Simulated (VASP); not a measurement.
# ScAlSe3 (R3m) in VASP: single point with PBE

Aim: the single point of ScAlSe3 with PBE.

All numbers are computed with VASP 6.6.1; they aren't measurements. Logs are shortened: lines on timing, memory, paths and dates and some standing lists are left out, and cuts for length are marked.

**1. The cell of the first run**

It takes space group R3m (No. 160, trigonal). The conventional cell has a = 6.876 Å, b = 6.876 Å, c = 8.421 Å, α = 90.00°, β = 90.00°, γ = 120.00°. Within 4.1 Å of Sc (site symmetry 3m) lie 12 Se at 2.97 to 3.92 Å and 4 Al at 3.80 to 4.09 Å. Al (site symmetry 3m) has 6 Se at 2.41 to 2.46 Å within 3.2 Å. Se (site symmetry m) has 2 Al at 2.41 to 2.46 Å and 1 Sc at 2.97 Å within 3.2 Å.

**2. Single point, PBE (atoms displaced along a vibrational mode)**

INCAR

```
ALGO = Normal ; EDIFF = 1E-7
ENCUT = 520 ; GGA = PE
ISIF = 2 ; ISMEAR = 1
LASPH = T ; LCHARG = F
LREAL = F ; LWAVE = F
NBANDS = 24 ; NELM = 60
PREC = Accurate ; SIGMA = 0.2
```

KPOINTS

```
k-points
0
Gamma
  8 8 8
```

POSCAR

```
ScAlSe3
1.0
    4.8618479548      0.0000000000      0.0000000000
    0.0000000000      4.8618479548      0.0000000000
    0.0000000000      0.0000000000      4.8618479548
Sc Al Se
1 1 3
Direct
   -0.0534380391      0.0534380391      0.0534380391
    0.4953604012      0.5046395988      0.5046395988
    0.5157848654      0.4842151346     -0.0004361832
    0.5157848654     -0.0004361832      0.4842151346
    0.0004361832      0.4842151346      0.4842151346
```

Potentials or basis: VASP PAW PBE potentials, release 64 (Sc_sv, Al, Se).

Started as:

```bash
$ cat potpaw_PBE.64/Sc_sv/POTCAR potpaw_PBE.64/Al/POTCAR potpaw_PBE.64/Se/POTCAR > POTCAR
$ mpirun -np 1 vasp_std > vasp.out
```

OUTCAR:

```text
EDIFF = 1E-7
   ENCUT = 520
   GGA = PE
   ISIF = 2
   ISMEAR = 1
   LASPH = T
   LREAL = F
   NELM = 60
   PREC = Accurate

 ion  position               nearest neighbor table
   1  0.947  0.053  0.053-   4 2.97   5 2.97   3 2.97
   2  0.495  0.505  0.505-   3 2.41   4 2.41   5 2.41   5 2.46   3 2.46   4 2.46
   3  0.516  0.484  1.000-   2 2.41   2 2.46   1 2.97
   4  0.516  1.000  0.484-   2 2.41   2 2.46   1 2.97
   5  0.000  0.484  0.484-   2 2.41   2 2.46   1 2.97

  LATTYP: Found a simple cubic cell.
 ALAT       =     4.8618479548

  Lattice vectors:

 A1 = (   4.8618479548,   0.0000000000,   0.0000000000)
 A2 = (   0.0000000000,   4.8618479548,   0.0000000000)
 A3 = (   0.0000000000,   0.0000000000,   4.8618479548)

Analysis of symmetry for initial positions (statically):
=====================================================================
 Subroutine PRICEL returns:
 Original cell was already a primitive cell.

 Routine SETGRP: Setting up the symmetry group for a
 simple cubic supercell.

 Subroutine GETGRP returns: Found  6 space group operations
 (whereof  6 operations were pure point group operations)
 out of a pool of 48 trial point group operations.

The static configuration has the point symmetry C_3v.

Analysis of symmetry for dynamics (positions and initial velocities):
=====================================================================
 Subroutine PRICEL returns:
 Original cell was already a primitive cell.

 Routine SETGRP: Setting up the symmetry group for a
 simple cubic supercell.

 Subroutine GETGRP returns: Found  6 space group operations
 (whereof  6 operations were pure point group operations)
 out of a pool of 48 trial point group operations.

The dynamic configuration has the point symmetry C_3v.

 Subroutine INISYM returns: Found  6 space group operations
 (whereof  6 operations are pure point group operations),
 and found     1 'primitive' translations

----------------------------------------------------------------------------------------

                                     Primitive cell

  volume of cell :     114.9222

  direct lattice vectors                    reciprocal lattice vectors
     4.861847955  0.000000000  0.000000000     0.205683108  0.000000000  0.000000000
     0.000000000  4.861847955  0.000000000     0.000000000  0.205683108  0.000000000
     0.000000000  0.000000000  4.861847955     0.000000000  0.000000000  0.205683108

[... 89 lines left out ...]
   EDIFF  = 0.1E-06   stopping-criterion for ELM
   LREAL  =      F    real-space projection
   EDIFFG = 0.1E-05   stopping-criterion for IOM
   NSW    =      0    number of steps for IOM
   IBRION =     -1    ionic relax: 0-MD 1-quasi-New 2-CG
   NFREE  =      0    steps in history (QN), initial steepest desc. (CG)
   ISIF   =      2    stress and relaxation
   ISYM   =      2    0-nonsym 1-usesym 2-fastsym
   POTIM  = 0.5000    time-step for ionic-motion
   TEBEG  =    0.0;   TEEND  =   0.0 temperature during run
   PSTRESS=    0.0 pullay stress
   NELECT =      32.0000    total number of electrons
   NUPDOWN=      -1.0000    fix difference up-down
   EMIN   =  10.00;   EMAX   =-10.00  energy-range for DOS
   EFERMI =   0.00;   METHOD = LEGACY
   ISMEAR =     1;   SIGMA  =   0.20  broadening in eV -4-tet -1-fermi 0-gaus
   EFERMI_NEDOS =   21; number of points for ismear=-14 and -15
   IALGO  =     38    algorithm
   IMIX   =      4    mixing-type and parameters
     AMIX     =   0.40;   BMIX     =  1.00
     AMIX_MAG =   1.60;   BMIX_MAG =  1.00
  volume/ion in A,a.u.               =      22.98       155.11
  Fermi-wavevector in a.u.,A,eV,Ry     =   1.069031  2.020175 15.549096  1.142826
  Thomas-Fermi vector in A             =   2.204697
   LORBIT       =      0    0 simple, 1 ext, 2 COOP (PROOUT), +10 PAW based schemes
   GGA     = PE    functional components
   LHFCALC =     F    Hartree Fock is set to
   AEXX    =    0.0000 exact exchange contribution
   IVDW    =     0    specifies the selected vdW correction
   LEPSILON=     F    determine dielectric tensor
   LRPA    =     F    only Hartree local field effects (RPA)
 non-spin polarized calculation
 Methfessel and Paxton  Order N= 1 SIGMA  =   0.20
  energy-cutoff  :      520.00
  volume of cell :      114.92
 maximum number of plane-waves:      3136
   NGX = 19   NGY = 19   NGZ = 19

 number of electron      32.0000002 magnetization

 Free energy of the ion-electron system (eV)
  ---------------------------------------------------
  ext. energy  EPLUGINS =         0.00000000
  ---------------------------------------------------
  free energy    TOTEN  =       -23.42539006 eV

  energy without entropy =      -23.42812025  energy(sigma->0) =      -23.42630013

 E-fermi :   4.4339     XC(G=0):  -9.5140

 val. band max:        4.4173088894   @ k =   0.5000   0.5000   0.1250
 cond. band min:       4.4645986358   @ k =   0.2500   0.0000   0.0000
 fundamental gap:      0.0472897464
 Fermi energy:         4.4338834201

 k-point     1 :       0.0000    0.0000    0.0000
  band No.  band energies     occupation
      1     -46.8019      2.00000
      2     -25.3713      2.00000
      3     -25.3713      2.00000
      4     -25.3439      2.00000
      5     -10.0409      2.00000
      6      -7.5569      2.00000
[... 637 lines left out ...]
     23       7.9045     -0.00000
     24       9.5826      0.00000

 [... further k-points ...]

------------------------ aborting loop because EDIFF is reached ----------------------------------------

  FORCE on cell =-STRESS in cart. coord.  units (eV):
  Direction    XX          YY          ZZ          XY          YZ          ZX
  --------------------------------------------------------------------------------------
  -------------------------------------------------------------------------------------
  Total        0.9299026      0.9299026      0.9299026     -0.4042267      0.4042267     -0.4042267
  in kB       12.9641458     12.9641458     12.9641458     -5.6354869      5.6354869     -5.6354869
  external PRESSURE =      12.9641458 kB  Pullay stress =       0.0000000 kB

 VOLUME and BASIS-vectors are now :
 -----------------------------------------------------------------------------
  energy-cutoff  :      520.00
  volume of cell :      114.92
      direct lattice vectors                 reciprocal lattice vectors
     4.861847955  0.000000000  0.000000000     0.205683108  0.000000000  0.000000000
     0.000000000  4.861847955  0.000000000     0.000000000  0.205683108  0.000000000
     0.000000000  0.000000000  4.861847955     0.000000000  0.000000000  0.205683108

 POSITION                                       TOTAL-FORCE (eV/Angst)
 -----------------------------------------------------------------------------------
      4.60204      0.25981      0.25981        -0.855165      0.855165      0.855165
      2.40837      2.45348      2.45348        -0.055278      0.055278      0.055278
      2.50767      2.35418      4.85973         0.467746     -0.467746      0.025049
      2.50767      4.85973      2.35418         0.467746      0.025049     -0.467746
      0.00212      2.35418      2.35418        -0.025049     -0.467746     -0.467746
 -----------------------------------------------------------------------------------
    total drift:                               -0.000215      0.000214      0.000214

  FREE ENERGIE OF THE ION-ELECTRON SYSTEM (eV)
  ---------------------------------------------------
  free  energy   TOTEN  =       -23.4253900645 eV

  energy  without entropy=      -23.4281202477  energy(sigma->0) =      -23.42630013
```

stdout:

```text
POSCAR found type information on POSCAR ScAlSe
 POSCAR found :  3 types and       5 ions
 scaLAPACK will be used
 LDA part: xc-table for (Slater+PW92), standard interpolation
 POSCAR, INCAR and KPOINTS ok, starting setup
 FFT: planning ... GRIDC
 FFT: planning ... GRID_SOFT
 FFT: planning ... GRID
 WAVECAR not read
 entering main loop
```

Run time: 66 s. Hardware: 1 thread of Intel Xeon 6975P-C (Granite Rapids), shared host; peak memory 0.32 GiB.

Results:

```yaml
Free_energy: -23.4254 eV
Pressure: 1.3 GPa
Largest_force: 1.481 eV/Å
Band_gap_on_the_k_mesh: zero (bands 16 and 17 overlap by 1.05 eV)
```

Forces in eV/Å, atoms in the order of the input:
```
Sc  -0.855  0.855  0.855
Al  -0.055  0.055  0.055
Se   0.468 -0.468  0.025
Se   0.468  0.025 -0.468
Se  -0.025 -0.468 -0.468
```

Caveat: the cell differs from its parent crystal (atoms displaced along a vibrational mode); forces of over 1 eV/Å act on the atoms, so gaps and moduli don't describe the material at rest.
